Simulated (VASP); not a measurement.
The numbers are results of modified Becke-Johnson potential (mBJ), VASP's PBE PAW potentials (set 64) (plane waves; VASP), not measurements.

The input files of a VASP run:

KPOINTS:
```
Automatic mesh
0
Gamma
5 7 7
0 0 0
```

**KPOINTS_OPT**
```
k-points along high-symmetry lines
15
Line-mode
Reciprocal
  0.000000   0.000000   0.000000 ! GAMMA
  0.500000   0.500000   0.000000 ! S

  0.000000   0.000000   0.000000 ! GAMMA
  0.000000   0.000000   0.500000 ! Z

  0.000000   0.000000   0.000000 ! GAMMA
  0.500000   0.000000   0.000000 ! X

  0.000000   0.000000   0.000000 ! GAMMA
  0.000000   0.500000   0.000000 ! Y

  0.000000   0.000000   0.000000 ! GAMMA
  0.500000   0.000000   0.500000 ! U

  0.000000   0.000000   0.000000 ! GAMMA
  0.000000   0.500000   0.500000 ! T

  0.500000   0.500000   0.000000 ! S
  0.500000   0.500000   0.500000 ! R

  0.000000   0.000000   0.500000 ! Z
  0.500000   0.500000   0.500000 ! R
```

POSCAR:
```
HgTe
6.3719940
  1.0000000602   0.0000000000   0.0000000000
  0.0000000000   0.7235237280   0.0000000000
  0.0000000000   0.0000000000   0.7322332366
Hg Te
2 2
Cartesian
  0.0014362766   0.0000000000   0.0000000000
  0.5014363067   0.3617618640   0.3661166183
  0.2485637385   0.0000000000   0.3661166183
  0.7485637685   0.3617618640   0.0000000000
```

INCAR:
```
SYSTEM  =  HgTe
PREC  =  Accurate; ENCUT  =  400; LREAL  =  .FALSE.
LASPH  =  .TRUE.
EDIFF  =  1E-6; NELM  =  200; ALGO  =  Normal
LMAXMIX  =  6; LMIXTAU  =  .TRUE.
ISMEAR  =  0; SIGMA  =  0.05
METAGGA  =  MBJ
ISIF  =  0
LWAVE  =  .FALSE.; LCHARG  =  .FALSE.; LORBIT  =  11
```

POTCAR, in this order: Hg Te (PBE.64 set). Program: vasp_std. Read from the step before: WAVECAR.

The resulting files:

OUTCAR:
```
 ion  position               nearest neighbor table
   1  0.001  0.000  0.000-   4 2.81   4 2.81   3 2.81   3 2.81
   2  0.501  0.500  0.500-   3 2.81   3 2.81   4 2.81   4 2.81
   3  0.249  0.000  0.500-   2 2.81   2 2.81   1 2.81   1 2.81
   4  0.749  0.500  0.000-   1 2.81   1 2.81   2 2.81   2 2.81
  LATTYP: Found a simple orthorhombic cell.
 ALAT       =     4.6102888539
 B/A-ratio  =     1.0120376267
 C/A-ratio  =     1.3821247617
 Subroutine PRICEL returns following result:
  LATTYP: Found a body centered orthorhombic cell.
 ALAT       =     4.6102888539
 B/A-ratio  =     1.0120376267
 C/A-ratio  =     1.3821247617
 Subroutine GETGRP returns: Found  4 space group operations
The static configuration has the point symmetry C_2v.
The dynamic configuration has the point symmetry C_2v.
 Subroutine INISYM returns: Found  4 space group operations
 Subroutine IBZKPT returns following result:
 Found     48 irreducible k-points:

 Following reciprocal coordinates:
            Coordinates               Weight
  0.000000  0.000000  0.000000      1.000000
  0.200000  0.000000  0.000000      2.000000
  0.400000  0.000000  0.000000      2.000000
  0.000000  0.142857  0.000000      2.000000
  0.200000  0.142857  0.000000      4.000000
  0.400000  0.142857  0.000000      4.000000
  0.000000  0.285714  0.000000      2.000000
  0.200000  0.285714  0.000000      4.000000
  0.400000  0.285714  0.000000      4.000000
  0.000000  0.428571  0.000000      2.000000
  0.200000  0.428571  0.000000      4.000000
  0.400000  0.428571  0.000000      4.000000
  0.000000  0.000000  0.142857      2.000000
  0.200000  0.000000  0.142857      4.000000
  0.400000  0.000000  0.142857      4.000000
  0.000000  0.142857  0.142857      4.000000
  0.200000  0.142857  0.142857      8.000000
...
```

**OSZICAR**
```
       N       E                     dE             d eps       ncg     rms          rms(c)
DAV:   1     0.277808155757E+04    0.27781E+04   -0.26498E+00  2112   0.162E+01    0.575E+00
DAV:   2     0.277818071484E+04    0.99157E-01   -0.16277E+00  2124   0.726E+00    0.424E+00
DAV:   3     0.277842587178E+04    0.24516E+00   -0.16201E-01  2304   0.254E+00    0.341E+00
DAV:   4     0.277910259365E+04    0.67672E+00   -0.99127E-01  2124   0.733E+00    0.280E+00
DAV:   5     0.277890608098E+04   -0.19651E+00   -0.56788E-01  2124   0.604E+00    0.122E+00
DAV:   6     0.277910078495E+04    0.19470E+00   -0.19465E-02  2184   0.119E+00    0.126E-01
DAV:   7     0.277922221061E+04    0.12143E+00   -0.22806E-02  2172   0.802E-01    0.445E-01
DAV:   8     0.277919089997E+04   -0.31311E-01   -0.13297E-02  2190   0.678E-01    0.974E-02
DAV:   9     0.277922556280E+04    0.34663E-01   -0.20878E-03  2148   0.266E-01    0.711E-02
DAV:  10     0.277919557649E+04   -0.29986E-01   -0.73480E-04  2220   0.215E-01    0.137E-01
DAV:  11     0.277920990566E+04    0.14329E-01   -0.30467E-04  2184   0.157E-01    0.458E-02
DAV:  12     0.277921611577E+04    0.62101E-02   -0.10638E-04  2232   0.717E-02    0.252E-02
DAV:  13     0.277922061870E+04    0.45029E-02   -0.12656E-05  2478   0.191E-02    0.121E-02
DAV:  14     0.277921846243E+04   -0.21563E-02   -0.37188E-06  1856   0.180E-02    0.178E-02
DAV:  15     0.277922102042E+04    0.25580E-02   -0.25128E-06  1748   0.130E-02    0.339E-03
DAV:  16     0.277922198301E+04    0.96258E-03   -0.14169E-06  1362   0.108E-02    0.424E-03
DAV:  17     0.277922228170E+04    0.29870E-03   -0.51896E-07  1086   0.445E-03    0.294E-03
DAV:  18     0.277922225069E+04   -0.31016E-04   -0.51533E-08  1062   0.145E-03    0.205E-03
DAV:  19     0.277922186481E+04   -0.38588E-03   -0.11727E-07  1056   0.327E-03    0.489E-04
DAV:  20     0.277922198080E+04    0.11599E-03   -0.15431E-07  1056   0.238E-03    0.125E-03
DAV:  21     0.277922180662E+04   -0.17418E-03   -0.22601E-08  1056   0.102E-03    0.556E-04
DAV:  22     0.277922178004E+04   -0.26579E-04   -0.78340E-09  1056   0.623E-04    0.630E-04
DAV:  23     0.277922176026E+04   -0.19780E-04   -0.95152E-10  1056   0.199E-04    0.515E-04
DAV:  24     0.277922174352E+04   -0.16737E-04   -0.53374E-09  1056   0.563E-04    0.459E-04
DAV:  25     0.277922172316E+04   -0.20362E-04   -0.80867E-10  1056   0.233E-04    0.360E-04
DAV:  26     0.277922169584E+04   -0.27321E-04   -0.15740E-10  1056   0.856E-05    0.211E-04
DAV:  27     0.277922166032E+04   -0.35524E-04   -0.15590E-10  1056   0.850E-05    0.544E-05
DAV:  28     0.277922165659E+04   -0.37257E-05   -0.12175E-10  1056   0.978E-05    0.791E-05
DAV:  29     0.277922165217E+04   -0.44168E-05   -0.40560E-11  1056   0.475E-05    0.487E-05
DAV:  30     0.277922164460E+04   -0.75714E-05   -0.19290E-11  1056   0.340E-05    0.913E-06
DAV:  31     0.277922164424E+04   -0.36048E-06   -0.99641E-12  1056   0.191E-05
   1 F= 0.27792216E+04 E0= 0.27792217E+04  d E =-.179559E-03
       N       E                     dE             ncg
       N       E                     dE             ncg
       N       E                     dE             ncg
```

### OUTCAR
```
------------------------ aborting loop because EDIFF is reached ----------------------------------------
  volume of cell :      137.07
      direct lattice vectors                 reciprocal lattice vectors
     6.371994383  0.000000000  0.000000000     0.156936736  0.000000000  0.000000000
     0.000000000  4.610288854  0.000000000     0.000000000  0.216906149  0.000000000
     0.000000000  0.000000000  4.665785790     0.000000000  0.000000000  0.214326170
 POSITION                                       TOTAL-FORCE (eV/Angst)
 -----------------------------------------------------------------------------------
      0.00915      0.00000      0.00000        -0.036644     -0.000000      0.000000
      3.19515      2.30514      2.33289        -0.036644     -0.000000      0.000000
      1.58385      0.00000      2.33289         0.036644      0.000000      0.000000
      4.76984      2.30514      0.00000         0.036644      0.000000      0.000000
 -----------------------------------------------------------------------------------
    total drift:                               -0.164162      0.000000      0.000000
  FREE ENERGIE OF THE ION-ELECTRON SYSTEM (eV)
  ---------------------------------------------------
  free  energy   TOTEN  =      2779.2216442420 eV

  energy  without entropy=     2779.2218238011  energy(sigma->0) =     2779.22173402

     CMBJ =    1.0000

     CMBJA=   -0.0120

     CMBJB=    1.0230

     CMBJE=    0.5000

    CMBJ =    1.2600

 total charge

# of ion       s       p       d       tot
------------------------------------------
    1        0.661   0.381   9.337  10.379
    2        0.661   0.381   9.337  10.379
    3        1.357   2.078   0.033   3.468
    4        1.357   2.078   0.033   3.468
--------------------------------------------------
tot          4.036   4.918  18.741  27.695
```
(Selected blocks of OUTCAR.)

File OUTCAR:
```
 val. band max:        3.1299622431   @ k =   0.0000   0.0000   0.0000

 cond. band min:       3.2070202274   @ k =   0.0000   0.0000   0.0000


 Fermi energy:         3.1763275086

 k-point     1 :       0.0000    0.0000    0.0000
  band No.  band energies     occupation
      1      -8.5054      2.00000
      2      -7.8165      2.00000
      3      -4.1152      2.00000
      4      -4.1073      2.00000
      5      -4.1054      2.00000
      6      -3.8673      2.00000
      7      -3.7932      2.00000
      8      -3.7894      2.00000
      9      -3.5811      2.00000
     10      -3.5682      2.00000
     11      -3.5132      2.00000
     12      -3.0807      2.00000
     13      -1.8078      2.00000
     14       0.9430      2.00000
     15       1.0397      2.00000
     16       3.0799      1.99362
     17       3.1298      1.81198
     18       3.1300      1.81028
     19       3.2070      0.38533
     20       5.3448      0.00000
     21       6.2672      0.00000
     22       7.7620      0.00000

 k-point     2 :       0.2000    0.0000    0.0000
  band No.  band energies     occupation
      1      -8.4438      2.00000
      2      -7.8861      2.00000
      3      -4.0894      2.00000
      4      -4.0892      2.00000
      5      -4.0821      2.00000
      6      -3.8744      2.00000
      7      -3.8291      2.00000
      8      -3.8268      2.00000
      9      -3.5764      2.00000
     10      -3.5747      2.00000
     11      -3.5197      2.00000
     12      -3.3130      2.00000
     13      -1.3280      2.00000
     14       1.1069      2.00000
     15       1.2009      2.00000
     16       1.9378      2.00000
     17       2.8006      2.00000
     18       2.8598      2.00000
     19       4.3573      0.00000
     20       5.3591      0.00000
     21       6.4320      0.00000
     22       7.4269      0.00000

 k-point     3 :       0.4000    0.0000    0.0000
  band No.  band energies     occupation
      1      -8.2781      2.00000
...
```

mBJ is a potential without an energy functional, so only the levels count. Unless said otherwise, spin-orbit coupling is left out, though it shifts the bands of the heavy elements here.

The compound is HgTe in the zinc blende structure. This cell is a film held at an in-plane strain of -2 % and +0 %. The band edges in the log are those of the k-mesh alone: on the line from GAMMA to Z the valence band rises to 3.174 eV, which leaves a gap of only 0.033 eV.
